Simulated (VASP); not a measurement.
Calculation: PBE GGA with D3 dispersion (Becke-Johnson damping), VASP's PBE PAW potentials (set 64) (plane waves; VASP).

Input for VASP

INCAR:
```
! general
SYSTEM  =  Na2S
PREC    =  Accurate
ENCUT   =  520   ! plane-wave cut-off (eV)
LREAL   =  .False.   ! projection in real space or not
LASPH   =  .True.
ICHARG  =  11   ! fixed density

! electronic loop
EDIFF   =  1E-7
NELM    =  100   ! most electronic steps
ALGO    =  Normal

! smearing
ISMEAR  =  0
SIGMA   =  0.05   ! width (eV)

! functional
GGA     =  PE
IVDW    =  12

! output
LWAVE   =  .False.
LCHARG  =  .False.
LORBIT  =  11
```

### KPOINTS
```
k-points along high-symmetry lines
15
Line-mode
Reciprocal
  0.000000   0.000000   0.000000 ! GAMMA
  0.500000   0.000000   0.500000 ! X

  0.500000   0.000000   0.500000 ! X
  0.625000   0.250000   0.625000 ! U

  0.375000   0.375000   0.750000 ! K
  0.000000   0.000000   0.000000 ! GAMMA

  0.000000   0.000000   0.000000 ! GAMMA
  0.500000   0.500000   0.500000 ! L

  0.500000   0.500000   0.500000 ! L
  0.500000   0.250000   0.750000 ! W

  0.500000   0.250000   0.750000 ! W
  0.500000   0.000000   0.500000 ! X
```

File POSCAR:
```
Na2S
1
   -0.0000000000     3.2166090423     3.2166090423
    3.2166090423    -0.0000000000     3.2166090423
    3.2166090423     3.2166090423     0.0000000000
Na S
2 1
Direct
  0.2500000000   0.2500000000   0.2500000000
  0.7500000000   0.7500000000   0.7500000000
  1.0000000000   0.0000000000   0.0000000000
```

POTCAR, in this order: Na_pv S (PBE.64 set). Program: vasp_std. Read from the step before: CHGCAR.

What VASP printed:

File OUTCAR:
```
 ion  position               nearest neighbor table
   1  0.250  0.250  0.250-   3 2.79   3 2.79   3 2.79   3 2.79
   2  0.750  0.750  0.750-   3 2.79   3 2.79   3 2.79   3 2.79
   3  0.000  0.000  0.000-   2 2.79   2 2.79   2 2.79   1 2.79   2 2.79   1 2.79   1 2.79   1 2.79
  LATTYP: Found a face centered cubic cell.
 ALAT       =     6.4332180846
 Subroutine PRICEL returns:
 Original cell was already a primitive cell.
 Subroutine GETGRP returns: Found 48 space group operations
The static configuration has the point symmetry O_h .
The dynamic configuration has the point symmetry O_h .
 Subroutine INISYM returns: Found 48 space group operations
   k-points           NKPTS =     90   k-points in BZ     NKDIM =     90   number of bands    NBANDS=     14
   number of dos      NEDOS =    301   number of ions     NIONS =      3
   total plane-waves  NPLWV =  46656
   dimension x,y,z NGX =    36 NGY =   36 NGZ =   36
   dimension x,y,z NGXF=    72 NGYF=   72 NGZF=   72
   ions per type =               2   1
   PREC   = accura    normal or accurate (medium, high low for compatibility)
   ISTART =      0    job   : 0-new  1-cont  2-samecut
   ICHARG =     11    charge: 1-file 2-atom 10-const
   ISPIN  =      1    spin polarized calculation?
   LNONCOLLINEAR =      F non collinear calculations
   LSORBIT =      F    spin-orbit coupling
   INIWAV =      1    electr: 0-lowe 1-rand  2-diag
   ENCUT  =  520.0 eV  38.22 Ry    6.18 a.u.   8.46  8.46  8.46*2*pi/ulx,y,z
   NELM   =    100;   NELMIN=  2; NELMDL= -5     # of ELM steps
   EDIFF  = 0.1E-06   stopping-criterion for ELM
   LREAL  =      F    real-space projection
   NLSPLINE    = F    spline interpolate recip. space projectors
   LMAXMIX     =    2 max onsite mixed and CHGCAR
   VOSKOWN=      0    Vosko Wilk Nusair interpolation
   EDIFFG = 0.1E-05   stopping-criterion for IOM
   NSW    =      0    number of steps for IOM
   NBLOCK =      1;   KBLOCK =      1    inner block; outer block
   IBRION =     -1    ionic relax: 0-MD 1-quasi-New 2-CG
   NFREE  =      0    steps in history (QN), initial steepest desc. (CG)
   ISIF   =      2    stress and relaxation
   ISYM   =      2    0-nonsym 1-usesym 2-fastsym
   TEIN   =    0.0    initial temperature
   TEBEG  =    0.0;   TEEND  =   0.0 temperature during run
   SMASS  =  -3.00    Nose mass-parameter (am)
   PSTRESS=    0.0 pullay stress
   NELECT =      20.0000    total number of electrons
   EFERMI =   0.00;   METHOD = LEGACY
   ISMEAR =     0;   SIGMA  =   0.05  broadening in eV -4-tet -1-fermi 0-gaus
   IALGO  =     38    algorithm
   LDIAG  =      T    sub-space diagonalisation (order eigenvalues)
   IMIX   =      4    mixing-type and parameters
     AMIX     =   0.40;   BMIX     =  1.00
     AMIX_MAG =   1.60;   BMIX_MAG =  1.00
     AMIN     =   0.10
   GGA     = PE    functional components
   VOSKOWN =     0    Vosko Wilk Nusair interpolation
   LHFCALC =     F    Hartree Fock is set to
   LHFONE  =     F    Hartree Fock one center treatment
   AEXX    =    0.0000 exact exchange contribution
   IVDW    =    12    specifies the selected vdW correction
   LEPSILON=     F    determine dielectric tensor
   LRPA    =     F    only Hartree local field effects (RPA)
  energy-cutoff  :      520.00
  volume of cell :       66.56
      direct lattice vectors                 reciprocal lattice vectors
     0.000000000  3.216609042  3.216609042    -0.155443199  0.155443199  0.155443199
     3.216609042  0.000000000  3.216609042     0.155443199 -0.155443199  0.155443199
     3.216609042  3.216609042  0.000000000     0.155443199  0.155443199 -0.155443199
 k-point     1 :   0.0000 0.0000 0.0000  plane waves:    1807
 k-point     2 :   0.0357 0.0000 0.0357  plane waves:    1816
 k-point     3 :   0.0714 0.0000 0.0714  plane waves:    1820
 k-point     4 :   0.1071 0.0000 0.1071  plane waves:    1820
 k-point     5 :   0.1429 0.0000 0.1429  plane waves:    1796
 k-point     6 :   0.1786 0.0000 0.1786  plane waves:    1796
 k-point     7 :   0.2143 0.0000 0.2143  plane waves:    1808
 k-point     8 :   0.2500 0.0000 0.2500  plane waves:    1812
 k-point     9 :   0.2857 0.0000 0.2857  plane waves:    1796
...
```

### OSZICAR
```
       N       E                     dE             d eps       ncg     rms          rms(c)
DAV:   1     0.143396628579E+03    0.14340E+03   -0.10705E+04  2520   0.151E+03
DAV:   2     0.828413364731E+00   -0.14257E+03   -0.14022E+03  2730   0.373E+02
DAV:   3    -0.945015933789E+01   -0.10279E+02   -0.10107E+02  3282   0.978E+01
DAV:   4    -0.962471033478E+01   -0.17455E+00   -0.17445E+00  2916   0.140E+01
DAV:   5    -0.962838716802E+01   -0.36768E-02   -0.36766E-02  3304   0.204E+00
DAV:   6    -0.962854231711E+01   -0.15515E-03   -0.15515E-03  3042   0.392E-01
DAV:   7    -0.962855211291E+01   -0.97958E-05   -0.97958E-05  3478   0.931E-02
DAV:   8    -0.962855262540E+01   -0.51249E-06   -0.51251E-06  3044   0.192E-02
DAV:   9    -0.962855265563E+01   -0.30227E-07   -0.30255E-07  2768   0.426E-03
   1 F= -.10371539E+02 E0= -.10371539E+02  d E =-.373447E-13
```

OUTCAR:
```
 val. band max:        0.4071344222   @ k =   0.0000   0.0000   0.0000

 cond. band min:       3.0608352080   @ k =   0.0000   0.0000   0.0000



 k-point     1 :       0.0000    0.0000    0.0000
  band No.  band energies     occupation
      1     -21.7321      2.00000
      2     -21.7321      2.00000
      3     -21.7321      2.00000
      4     -21.6694      2.00000
      5     -21.6694      2.00000
      6     -21.6694      2.00000
      7      -9.8054      2.00000
      8       0.4071      2.00000
      9       0.4071      2.00000
     10       0.4071      2.00000
     11       3.0608      0.00000
     12       8.3221      0.00000
     13       8.3221      0.00000
     14       8.3221      0.00000

 k-point     2 :       0.0357    0.0000    0.0357
  band No.  band energies     occupation
      1     -21.7323      2.00000
      2     -21.7323      2.00000
      3     -21.7311      2.00000
      4     -21.6706      2.00000
      5     -21.6693      2.00000
      6     -21.6693      2.00000
      7      -9.8010      2.00000
      8       0.3650      2.00000
      9       0.4004      2.00000
     10       0.4004      2.00000
     11       3.1236      0.00000
     12       8.2902      0.00000
     13       8.3407      0.00000
     14       8.3407      0.00000

 k-point     3 :       0.0714    0.0000    0.0714
  band No.  band energies     occupation
      1     -21.7328      2.00000
      2     -21.7328      2.00000
      3     -21.7282      2.00000
      4     -21.6741      2.00000
      5     -21.6689      2.00000
      6     -21.6689      2.00000
      7      -9.7877      2.00000
      8       0.2509      2.00000
      9       0.3808      2.00000
     10       0.3808      2.00000
     11       3.2982      0.00000
     12       8.1986      0.00000
     13       8.3960      0.00000
     14       8.3960      0.00000

 k-point     4 :       0.1071    0.0000    0.1071
  band No.  band energies     occupation
      1     -21.7336      2.00000
...
```

The density is held fixed in this step, so its total energy and stress have no physical meaning.

The compound is Na2S in the antifluorite structure. It was relaxed first.
